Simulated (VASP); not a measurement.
# Ca2Sn3O8 in VASP: single point with PBEsol

Aim: the single point of Ca2Sn3O8 with PBEsol.

All numbers are computed with VASP 6.6.1; they aren't measurements. Logs are shortened: lines on timing, memory, paths and dates and some standing lists are left out, and cuts for length are marked.

### 1 The cell of the first run

The cell holds a slab with vacuum, 13 atoms: a = 3.950 Å, b = 3.950 Å, c = 25.900 Å, α = 90.00°, β = 90.00°, γ = 90.00°.

### 2 Single point, PBEsol

INCAR

```
SYSTEM = Ca2Sn3O8
PREC = Accurate
ENCUT = 520
EDIFF = 1E-6
ISMEAR = 0
SIGMA = 0.01
LREAL = .FALSE.
LASPH = .TRUE.
NELM = 100
ALGO = Normal
ISIF = 2
LWAVE = .FALSE.
LCHARG = .TRUE.
LDIPOL = .TRUE.
IDIPOL = 3
DIPOL = 0.5 0.5 0.500
GGA = PS
LELF = .TRUE.
LVHAR = .TRUE.
LVACPOTAV = .TRUE.
NBANDS = 67
EFIELD = 0.03
```

KPOINTS

```
Automatic mesh
0
G
  8 8 1
  0 0 0
```

POSCAR

```
Ca2Sn3O8
1.0
    3.9500000000      0.0000000000      0.0000000000
    0.0000000000      3.9500000000      0.0000000000
    0.0000000000      0.0000000000     25.9000000000
Sn O Ca
3 8 2
Direct
    0.5000000000      0.5000000000      0.3446820474
    0.5000000000      0.5000000000      0.4999783447
    0.5000000000      0.5000000000      0.6552591895
    0.0000000000      0.5000000000      0.3466273700
    0.5000000000      0.0000000000      0.3466273700
    0.5000000000      0.5000000000      0.4215172555
    0.0000000000      0.5000000000      0.5000529332
    0.5000000000      0.0000000000      0.5000529332
    0.5000000000      0.5000000000      0.5784495872
    0.0000000000      0.5000000000      0.6534824687
    0.5000000000      0.0000000000      0.6534824687
    0.0000000000      0.0000000000      0.4191547526
    0.0000000000      0.0000000000      0.5806332791
```

Potentials or basis: VASP PAW PBE potentials, release 64 (Sn_d, O, Ca_sv).

On the command line:

```
> cat potpaw_PBE.64/Sn_d/POTCAR potpaw_PBE.64/O/POTCAR potpaw_PBE.64/Ca_sv/POTCAR > POTCAR
> mpirun -np 1 vasp_std > vasp.out
```

OUTCAR:

```text
SYSTEM = Ca2Sn3O8
   PREC = Accurate
   ENCUT = 520
   EDIFF = 1E-6
   ISMEAR = 0
   LREAL = .FALSE.
   LASPH = .TRUE.
   NELM = 100
   ISIF = 2
   GGA = PS

 ion  position               nearest neighbor table
   1  0.500  0.500  0.345-   4 1.98   5 1.98   5 1.98   4 1.98   6 1.99  12 3.39  12 3.39  12 3.39
                            12 3.39
   2  0.500  0.500  0.500-   7 1.98   8 1.98   8 1.98   7 1.98   6 2.03   9 2.03
   3  0.500  0.500  0.655-  10 1.98  11 1.98  11 1.98  10 1.98   9 1.99  13 3.40  13 3.40  13 3.40
                            13 3.40
   4  0.000  0.500  0.347-   1 1.98   1 1.98
   5  0.500  0.000  0.347-   1 1.98   1 1.98
   6  0.500  0.500  0.422-   1 1.99   2 2.03
   7  0.000  0.500  0.500-   2 1.98   2 1.98
   8  0.500  0.000  0.500-   2 1.98   2 1.98
   9  0.500  0.500  0.578-   3 1.99   2 2.03
  10  0.000  0.500  0.653-   3 1.98   3 1.98
  11  0.500  0.000  0.653-   3 1.98   3 1.98
  12  0.000  0.000  0.419-   1 3.39   1 3.39   1 3.39   1 3.39
  13  0.000  0.000  0.581-   3 3.40   3 3.40   3 3.40   3 3.40

  LATTYP: Found a simple tetragonal cell.
 ALAT       =     3.9500000000
 C/A-ratio  =     6.5569620253

  Lattice vectors:

 A1 = (   3.9500000000,   0.0000000000,   0.0000000000)
 A2 = (   0.0000000000,   3.9500000000,   0.0000000000)
 A3 = (   0.0000000000,   0.0000000000,  25.9000000000)

Analysis of symmetry for initial positions (statically):
=====================================================================
 Subroutine PRICEL returns:
 Original cell was already a primitive cell.

 Routine SETGRP: Setting up the symmetry group for a
 simple tetragonal supercell.

 Subroutine GETGRP returns: Found  8 space group operations
 (whereof  8 operations were pure point group operations)
 out of a pool of 16 trial point group operations.

The static configuration has the point symmetry C_4v.

Analysis of symmetry for dynamics (positions and initial velocities):
=====================================================================
 An external electric field (EFIELD) may reduce the allowed symmetry operations
 Subroutine PRICEL returns:
 Original cell was already a primitive cell.

 Routine SETGRP: Setting up the symmetry group for a
 simple tetragonal supercell.

 Subroutine GETGRP returns: Found  8 space group operations
 (whereof  8 operations were pure point group operations)
 out of a pool of 16 trial point group operations.

The dynamic configuration has the point symmetry C_4v.

 Subroutine INISYM returns: Found  8 space group operations
 (whereof  8 operations are pure point group operations),
 and found     1 'primitive' translations

----------------------------------------------------------------------------------------

                                     Primitive cell

  volume of cell :     404.1047

  direct lattice vectors                    reciprocal lattice vectors
     3.950000000  0.000000000  0.000000000     0.253164557  0.000000000  0.000000000
     0.000000000  3.950000000  0.000000000     0.000000000  0.253164557  0.000000000
     0.000000000  0.000000000 25.900000000     0.000000000  0.000000000  0.038610039

  length of vectors
     3.950000000  3.950000000 25.900000000     0.253164557  0.253164557  0.038610039

  position of ions in fractional coordinates (direct lattice)
     0.500000000  0.500000000  0.344682047
     0.500000000  0.500000000  0.499978345
     0.500000000  0.500000000  0.655259190
     0.000000000  0.500000000  0.346627370
     0.500000000  0.000000000  0.346627370
     0.500000000  0.500000000  0.421517255
     0.000000000  0.500000000  0.500052933
     0.500000000  0.000000000  0.500052933
     0.500000000  0.500000000  0.578449587
     0.000000000  0.500000000  0.653482469
     0.500000000  0.000000000  0.653482469
     0.000000000  0.000000000  0.419154753
     0.000000000  0.000000000  0.580633279

  ion indices of the primitive-cell ions
   primitive index   ion index
                 1           1
                 2           2
                 3           3
                 4           4
                 5           5
                 6           6
                 7           7
                 8           8
                 9           9
                10          10
                11          11
                12          12
                13          13

----------------------------------------------------------------------------------------

 KPOINTS: Automatic mesh

Automatic generation of k-mesh.
 Grid dimensions read from file:
 generate k-points for:    8    8    1

 Generating k-lattice:

  Cartesian coordinates                     Fractional coordinates (reciprocal lattice)
     0.031645570  0.000000000  0.000000000     0.125000000  0.000000000  0.000000000
     0.000000000  0.031645570  0.000000000     0.000000000  0.125000000  0.000000000
     0.000000000  0.000000000  0.038610039     0.000000000  0.000000000  1.000000000

  Length of vectors
     0.031645570  0.031645570  0.038610039

  Shift w.r.t. Gamma in fractional coordinates (k-lattice)
     0.000000000  0.000000000  0.000000000

 Subroutine IBZKPT returns following result:
 ===========================================

 Found     15 irreducible k-points:

 Following reciprocal coordinates:
            Coordinates               Weight
  0.000000  0.000000  0.000000      1.000000
  0.125000  0.000000  0.000000      4.000000
  0.250000  0.000000  0.000000      4.000000
  0.375000  0.000000  0.000000      4.000000
  0.500000  0.000000  0.000000      2.000000
  0.125000  0.125000  0.000000      4.000000
  0.250000  0.125000  0.000000      8.000000
  0.375000  0.125000  0.000000      8.000000
  0.500000  0.125000  0.000000      4.000000
  0.250000  0.250000  0.000000      4.000000
  0.375000  0.250000  0.000000      8.000000
  0.500000  0.250000  0.000000      4.000000
  0.375000  0.375000  0.000000      4.000000
  0.500000  0.375000  0.000000      4.000000
  0.500000  0.500000  0.000000      1.000000
   k-points           NKPTS =     15   k-points in BZ     NKDIM =     15   number of bands    NBANDS=     67
   number of dos      NEDOS =    301   number of ions     NIONS =     13
   total plane-waves  NPLWV = 176400
   dimension x,y,z NGX =    30 NGY =   30 NGZ =  196
   dimension x,y,z NGXF=    60 NGYF=   60 NGZF=  392
   ions per type =               3   8   2
   NGX,Y,Z   is equivalent  to a cutoff of  12.63, 12.63, 12.58 a.u.
   NGXF,Y,Z  is equivalent  to a cutoff of  25.25, 25.25, 25.16 a.u.
 SYSTEM =  Ca2Sn3O8
   PREC   = accura    normal or accurate (medium, high low for compatibility)
   ISTART =      0    job   : 0-new  1-cont  2-samecut
   ICHARG =      2    charge: 1-file 2-atom 10-const
   ISPIN  =      1    spin polarized calculation?
   LNONCOLLINEAR =      F non collinear calculations
   LSORBIT =      F    spin-orbit coupling
   LASPH  =      T    aspherical Exc in radial PAW
   ENCUT  =  520.0 eV  38.22 Ry    6.18 a.u.   7.34  7.34 48.16*2*pi/ulx,y,z
   NELM   =    100;   NELMIN=  2; NELMDL= -5     # of ELM steps
   EDIFF  = 0.1E-05   stopping-criterion for ELM
   LREAL  =      F    real-space projection
   EDIFFG = 0.1E-04   stopping-criterion for IOM
   NSW    =      0    number of steps for IOM
   IBRION =     -1    ionic relax: 0-MD 1-quasi-New 2-CG
   NFREE  =      0    steps in history (QN), initial steepest desc. (CG)
   ISIF   =      2    stress and relaxation
   ISYM   =      2    0-nonsym 1-usesym 2-fastsym
   POTIM  = 0.5000    time-step for ionic-motion
   TEBEG  =    0.0;   TEEND  =   0.0 temperature during run
   PSTRESS=    0.0 pullay stress
   NELECT =     110.0000    total number of electrons
   NUPDOWN=      -1.0000    fix difference up-down
   EMIN   =  10.00;   EMAX   =-10.00  energy-range for DOS
   EFERMI =   0.00;   METHOD = LEGACY
   ISMEAR =     0;   SIGMA  =   0.01  broadening in eV -4-tet -1-fermi 0-gaus
   EFERMI_NEDOS =   21; number of points for ismear=-14 and -15
   IALGO  =     38    algorithm
   IMIX   =      4    mixing-type and parameters
     AMIX     =   0.40;   BMIX     =  1.00
     AMIX_MAG =   1.60;   BMIX_MAG =  1.00
  volume/ion in A,a.u.               =      31.08       209.77
  Fermi-wavevector in a.u.,A,eV,Ry     =   1.060981  2.004964 15.315825  1.125681
  Thomas-Fermi vector in A             =   2.196381
   LORBIT       =      0    0 simple, 1 ext, 2 COOP (PROOUT), +10 PAW based schemes
   GGA     = PS    functional components
   LHFCALC =     F    Hartree Fock is set to
   AEXX    =    0.0000 exact exchange contribution
   IVDW    =     0    specifies the selected vdW correction
   LEPSILON=     F    determine dielectric tensor
   LRPA    =     F    only Hartree local field effects (RPA)
 non-spin polarized calculation
 Gauss-broadening in eV      SIGMA  =   0.01
  energy-cutoff  :      520.00
  volume of cell :      404.10
 maximum number of plane-waves:     10969
 NGX is ok and might be reduce to    30
   NGX = 15   NGY = 15   NGZ = 97

 number of electron     109.9999978 magnetization

 dipolmoment           0.000000      0.000000      0.029273 electrons x Angstroem

 Free energy of the ion-electron system (eV)
  ---------------------------------------------------
  ext. energy  EPLUGINS =         0.00000000
  ---------------------------------------------------
  free energy    TOTEN  =       -82.63032819 eV

  energy without entropy =      -82.63032819  energy(sigma->0) =      -82.63032819

 E-fermi :  -0.5330     XC(G=0):  -5.0254

 val. band max:       -0.6058849108   @ k =   0.5000   0.5000   0.0000
 cond. band min:      -0.1729456140   @ k =   0.0000   0.0000   0.0000
 fundamental gap:      0.4329392968
 Fermi energy:        -0.5329620929

 k-point     1 :       0.0000    0.0000    0.0000
  band No.  band energies     occupation
      1     -39.9620      2.00000
      2     -39.9567      2.00000
      3     -22.1444      2.00000
      4     -22.1299      2.00000
      5     -21.9421      2.00000
      6     -21.9221      2.00000
[... 59 lines left out ...]
     66       5.1243      0.00000
     67       5.1694      0.00000

 k-point     2 :       0.1250    0.0000    0.0000
  band No.  band energies     occupation
      1     -39.9613      2.00000
      2     -39.9559      2.00000
      3     -22.1079      2.00000
      4     -22.0933      2.00000
      5     -21.9085      2.00000
      6     -21.8876      2.00000
[... 59 lines left out ...]
     66       5.2736      0.00000
     67       5.3876      0.00000

 k-point     3 :       0.2500    0.0000    0.0000
  band No.  band energies     occupation
      1     -39.9595      2.00000
      2     -39.9542      2.00000
      3     -22.0574      2.00000
      4     -22.0428      2.00000
      5     -21.7856      2.00000
      6     -21.7602      2.00000
[... 829 lines left out ...]
     66       6.0537      0.00000
     67       6.1024      0.00000

 k-point    15 :       0.5000    0.5000    0.0000
  band No.  band energies     occupation
      1     -39.9523      2.00000
      2     -39.9471      2.00000
      3     -21.6060      2.00000
      4     -21.5594      2.00000
      5     -21.3393      2.00000
      6     -21.3251      2.00000
[... 59 lines left out ...]
     66       6.1751      0.00000
     67       6.2665      0.00000

------------------------ aborting loop because EDIFF is reached ----------------------------------------

  FORCE on cell =-STRESS in cart. coord.  units (eV):
  Direction    XX          YY          ZZ          XY          YZ          ZX
  --------------------------------------------------------------------------------------
  -------------------------------------------------------------------------------------
  Total        5.2258731      5.2258731      0.3965698      0.0000000      0.0000000      0.0000000
  in kB       20.7193195     20.7193195      1.5723030      0.0000000      0.0000000      0.0000000
  external PRESSURE =      14.3369806 kB  Pullay stress =       0.0000000 kB

 VOLUME and BASIS-vectors are now :
 -----------------------------------------------------------------------------
  energy-cutoff  :      520.00
  volume of cell :      404.10
      direct lattice vectors                 reciprocal lattice vectors
     3.950000000  0.000000000  0.000000000     0.253164557  0.000000000  0.000000000
     0.000000000  3.950000000  0.000000000     0.000000000  0.253164557  0.000000000
     0.000000000  0.000000000 25.900000000     0.000000000  0.000000000  0.038610039

 POSITION                                       TOTAL-FORCE (eV/Angst)
 -----------------------------------------------------------------------------------
      1.97500      1.97500      8.92727         0.000000      0.000000     -0.057596
      1.97500      1.97500     12.94944        -0.000000     -0.000000      0.000121
      1.97500      1.97500     16.97121        -0.000000      0.000000      0.056221
      0.00000      1.97500      8.97765        -0.000000      0.000000     -0.020458
      1.97500      0.00000      8.97765        -0.000000      0.000000     -0.020458
      1.97500      1.97500     10.91730        -0.000000      0.000000      0.015653
      0.00000      1.97500     12.95137        -0.000000      0.000000      0.000005
      1.97500      0.00000     12.95137        -0.000000     -0.000000      0.000005
      1.97500      1.97500     14.98184        -0.000000     -0.000000     -0.014981
      0.00000      1.97500     16.92520        -0.000000      0.000000      0.020370
      1.97500      0.00000     16.92520        -0.000000      0.000000      0.020370
      0.00000      0.00000     10.85611        -0.000000      0.000000      0.019866
      0.00000      0.00000     15.03840        -0.000000      0.000000     -0.019120
 -----------------------------------------------------------------------------------
    total drift:                                0.000000      0.000000      0.000394

  FREE ENERGIE OF THE ION-ELECTRON SYSTEM (eV)
  ---------------------------------------------------
  free  energy   TOTEN  =       -82.6303281895 eV

  energy  without entropy=      -82.6303281895  energy(sigma->0) =      -82.63032819

 vacuum level on the upper side and lower side of the slab         3.902         4.161
```

It took 19 min on 1 thread of Intel Xeon Platinum 8259CL at 2.50GHz (Skylake/Cascade Lake), shared host; peak memory 0.63 GiB.

What came out:

```yaml
Free_energy: -82.6303 eV
Largest_force: 0.058 eV/Å
Band_gap_on_the_k_mesh: 0.43 eV (least direct gap 1.61 eV)
```

Forces in eV/Å, atoms in the order of the input:
```
Sn   0.000  0.000 -0.058
Sn   0.000  0.000  0.000
Sn   0.000  0.000  0.056
O    0.000  0.000 -0.020
O    0.000  0.000 -0.020
O    0.000  0.000  0.016
O    0.000  0.000  0.000
O    0.000  0.000  0.000
O    0.000  0.000 -0.015
O    0.000  0.000  0.020
O    0.000  0.000  0.020
Ca   0.000  0.000  0.020
Ca   0.000  0.000 -0.019
```

Levels at points of the mesh, in eV from the valence-band top:
```csv
k point,band 51,band 52,band 53,band 54,band 55,band 56,band 57,band 58,band 59,band 60
"(0.00, 0.00, 0.00)",-1.44,-1.44,-1.40,-1.17,-1.17,0.43,0.89,3.56,4.38,4.50
"(0.50, 0.00, 0.00)",-1.55,-1.39,-1.23,-1.18,-0.58,3.05,3.07,5.73,5.85,5.89
"(0.50, 0.50, 0.00)",-0.55,-0.55,-0.30,-0.27,0.00,3.31,3.44,5.24,5.24,5.40
```

Caveat: semilocal functionals underestimate gaps, and a narrow one can read as zero; the PAW data sets were made with another functional, which shifts forces and pressure a little; spin-orbit coupling is left out, which moves the levels of the heavy elements.
